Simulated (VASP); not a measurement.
Here is a VASP 6.6.1 calculation.

INCAR

```
SYSTEM = TbO
PREC     = Accurate       ! precision mode
ENCUT    = 520            ! plane-wave cutoff, eV
EDIFF    = 1E-6           ! SCF threshold, eV
ISMEAR   = 0              ! smearing method
SIGMA    = 0.05           ! smearing width, eV
LREAL    = .False.        ! projectors in reciprocal space
LASPH    = .True.         ! aspherical terms in the spheres
NELM     = 150            ! most SCF steps
ALGO     = Normal         ! electronic algorithm
ISIF     = 2              ! what is computed and relaxed
LWAVE    = .False.        ! write WAVECAR
LCHARG   = .True.         ! write CHGCAR
ISPIN    = 2              ! spin polarisation
MAGMOM   = 6 0            ! initial moments
LORBIT   = 11             ! projections on sites
LMAXMIX  = 6              ! l up to which the mixer works
LDAU     = .True.         ! DFT+U
LDAUTYPE = 2            
LDAUL    = 3 -1           ! shell
LDAUU    = 3 0            ! U, eV
LDAUJ    = 0 0          
LDAUPRINT= 1            
GGA      = PS             ! functional
LELF     = .True.         ! ELF
LVHAR    = .True.       
NBANDS   = 24             ! bands
```

File KPOINTS:

```
regular mesh
0
Gamma
  7 7 7
  0 0 0
```

POSCAR

```
TbO
1.0
    2.7838380500      0.0000000000      0.0000000000
    0.0000000000      2.7838380500      0.0000000000
    0.0000000000      0.0000000000      2.7838380500
Tb O
1 1
Direct
    0.0000000000      0.0000000000      0.0000000000
    0.5000000000      0.5000000000      0.5000000000
```

Potentials or basis: VASP PAW PBE potentials, release 64 (Tb, O).

Run with:

```bash
$ cat potpaw_PBE.64/Tb/POTCAR potpaw_PBE.64/O/POTCAR > POTCAR
$ mpirun -np 1 vasp_std > vasp.out
```

(1) What does it give for the net moment?

(2) What does it give for the pressure?

(3) Estimate the site moments.

## Answers

(1) 5.98 μB per cell.

(2) 36.2 GPa.

(3) Tb +5.80; O +0.01 μB.

Caveat: the magnetic or orbital state may not be the lowest; the pressure on the cell as given is tens of GPa; the PAW data sets were made with another functional, which shifts forces and pressure a little.

Cost: the PBEsol+U single point behind this (2 atoms in its input) took 37 s (wall time) on one MPI rank of Intel Xeon 6975P-C (Granite Rapids). The host was shared with other jobs.
